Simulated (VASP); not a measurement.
Computed with PBE GGA, VASP's PBE PAW potentials (set 64) (plane waves; VASP).

VASP ran on this input.

POSCAR:
```
PbTiO3
1
    4.0331230000     0.0000000000     0.0000000000
    0.0000000000     4.0331230000     0.0000000000
    0.0000000000     0.0000000000     4.0331230000
Ti Pb O
1 1 3
Direct
  0.5000000000   0.5000000000   0.5000000000
  0.0000000000   0.0000000000   0.0000000000
  0.5000000000   0.0000000000   0.5000000000
  0.0000000000   0.5000000000   0.5000000000
  0.5000000000   0.5000000000   0.0000000000
```

KPOINTS:
```
Automatic mesh
0
Gamma
8 8 8
0 0 0
```

INCAR:
```
! general
SYSTEM   =  PbTiO3
PREC     =  Accurate
ENCUT    =  400
LREAL    =  F   ! projection in real space or not
LASPH    =  T

! electronic loop
EDIFF    =  1E-6   ! SCF stop (eV)
NELM     =  100   ! most electronic steps
ALGO     =  Normal
LMAXMIX  =  4

! smearing
ISMEAR   =  -1   ! Fermi-Dirac
SIGMA    =  0.01   ! width (eV)

! functional
GGA      =  PE   ! PBE

! ions
ISIF     =  2   ! forces and stress, cell fixed

! output
LWAVE    =  F
LCHARG   =  F
```

POTCAR, in this order: Ti_sv Pb_d O (PBE.64 set). Program: vasp_std.

The resulting files:

### OUTCAR
```
 ion  position               nearest neighbor table
   1  0.500  0.500  0.500-   3 2.02   4 2.02   5 2.02   5 2.02   3 2.02   4 2.02   2 3.49   2 3.49
                             2 3.49   2 3.49   2 3.49   2 3.49   2 3.49   2 3.49
   2  0.000  0.000  0.000-   3 2.85   4 2.85   5 2.85   3 2.85   4 2.85   4 2.85   5 2.85   4 2.85
                             3 2.85   5 2.85   3 2.85   5 2.85   1 3.49   1 3.49   1 3.49   1 3.49
   3  0.500  0.000  0.500-   1 2.02   1 2.02   2 2.85   2 2.85   2 2.85   2 2.85
   4  0.000  0.500  0.500-   1 2.02   1 2.02   2 2.85   2 2.85   2 2.85   2 2.85
   5  0.500  0.500  0.000-   1 2.02   1 2.02   2 2.85   2 2.85   2 2.85   2 2.85
  LATTYP: Found a simple cubic cell.
 ALAT       =     4.0331230000
 Subroutine PRICEL returns:
 Original cell was already a primitive cell.
 Subroutine GETGRP returns: Found 48 space group operations
The static configuration has the point symmetry O_h .
The dynamic configuration has the point symmetry O_h .
 Subroutine INISYM returns: Found 48 space group operations
 Subroutine IBZKPT returns following result:
 Found     35 irreducible k-points:

 Following reciprocal coordinates:
            Coordinates               Weight
  0.000000  0.000000  0.000000      1.000000
  0.125000  0.000000  0.000000      6.000000
  0.250000  0.000000  0.000000      6.000000
  0.375000  0.000000  0.000000      6.000000
  0.500000  0.000000  0.000000      3.000000
  0.125000  0.125000  0.000000     12.000000
  0.250000  0.125000  0.000000     24.000000
  0.375000  0.125000  0.000000     24.000000
  0.500000  0.125000  0.000000     12.000000
  0.250000  0.250000  0.000000     12.000000
  0.375000  0.250000  0.000000     24.000000
  0.500000  0.250000  0.000000     12.000000
  0.375000  0.375000  0.000000     12.000000
  0.500000  0.375000  0.000000     12.000000
  0.500000  0.500000  0.000000      3.000000
  0.125000  0.125000  0.125000      8.000000
  0.250000  0.125000  0.125000     24.000000
  0.375000  0.125000  0.125000     24.000000
  0.500000  0.125000  0.125000     12.000000
...
```

File OSZICAR:
```
       N       E                     dE             d eps       ncg     rms          rms(c)
DAV:   1     0.527373727477E+03    0.52737E+03   -0.19770E+04  1820   0.172E+03
DAV:   2     0.357765156083E+02   -0.49160E+03   -0.48042E+03  1970   0.508E+02
DAV:   3    -0.445625605995E+02   -0.80339E+02   -0.77784E+02  2816   0.199E+02
DAV:   4    -0.484740519784E+02   -0.39115E+01   -0.39052E+01  2582   0.414E+01
DAV:   5    -0.486879955275E+02   -0.21394E+00   -0.21386E+00  2740   0.745E+00    0.225E+01
DAV:   6    -0.381704854920E+02    0.10518E+02   -0.79086E+01  2780   0.706E+01    0.104E+01
DAV:   7    -0.379892191982E+02    0.18127E+00   -0.21105E+01  2538   0.303E+01    0.625E+00
DAV:   8    -0.377311761279E+02    0.25804E+00   -0.10686E+00  2096   0.905E+00    0.314E+00
DAV:   9    -0.377190580875E+02    0.12118E-01   -0.76721E-01  2586   0.673E+00    0.163E+00
DAV:  10    -0.376967303629E+02    0.22328E-01   -0.38370E-01  2274   0.489E+00    0.564E-01
DAV:  11    -0.376927062816E+02    0.40241E-02   -0.67322E-02  2716   0.204E+00    0.285E-01
DAV:  12    -0.376923088759E+02    0.39741E-03   -0.18109E-02  2652   0.114E+00    0.165E-01
DAV:  13    -0.376918501381E+02    0.45874E-03   -0.22348E-03  2150   0.428E-01    0.389E-02
DAV:  14    -0.376918408523E+02    0.92858E-05   -0.18640E-04  2948   0.960E-02    0.101E-02
DAV:  15    -0.376918399243E+02    0.92803E-06   -0.16505E-05  2502   0.371E-02    0.450E-03
DAV:  16    -0.376918398671E+02    0.57172E-07   -0.52396E-06  2076   0.189E-02
   1 F= -.37691840E+02 E0= -.37691840E+02  d E =-.461014E-17
```

File OUTCAR:
```
------------------------ aborting loop because EDIFF is reached ----------------------------------------
  FORCE on cell =-STRESS in cart. coord.  units (eV):
  Direction    XX          YY          ZZ          XY          YZ          ZX
  --------------------------------------------------------------------------------------
  Total       -5.0152731     -5.0152731     -5.0152731     -0.0000000      0.0000000     -0.0000000
  in kB     -122.4843962   -122.4843962   -122.4843962     -0.0000000      0.0000000     -0.0000000
  external PRESSURE =    -122.4843962 kB  Pullay stress =       0.0000000 kB
  volume of cell :       65.60
      direct lattice vectors                 reciprocal lattice vectors
     4.033123000  0.000000000  0.000000000     0.247946814  0.000000000  0.000000000
     0.000000000  4.033123000  0.000000000     0.000000000  0.247946814  0.000000000
     0.000000000  0.000000000  4.033123000     0.000000000  0.000000000  0.247946814
 POSITION                                       TOTAL-FORCE (eV/Angst)
 -----------------------------------------------------------------------------------
      2.01656      2.01656      2.01656         0.000000      0.000000      0.000000
      0.00000      0.00000      0.00000         0.000000      0.000000      0.000000
      2.01656      0.00000      2.01656         0.000000      0.000000      0.000000
      0.00000      2.01656      2.01656         0.000000      0.000000      0.000000
      2.01656      2.01656      0.00000         0.000000      0.000000      0.000000
 -----------------------------------------------------------------------------------
    total drift:                                0.000000      0.000000      0.000000
  FREE ENERGIE OF THE ION-ELECTRON SYSTEM (eV)
  ---------------------------------------------------
  free  energy   TOTEN  =       -37.6918398671 eV

  energy  without entropy=      -37.6918398671  energy(sigma->0) =      -37.69183987
```
(Selected blocks of OUTCAR.)

At this cut-off the stress carries a Pulay error, which pulls relaxed volumes low.

The structure is a typed PbTiO3 crystal. The cell was not relaxed at this level.
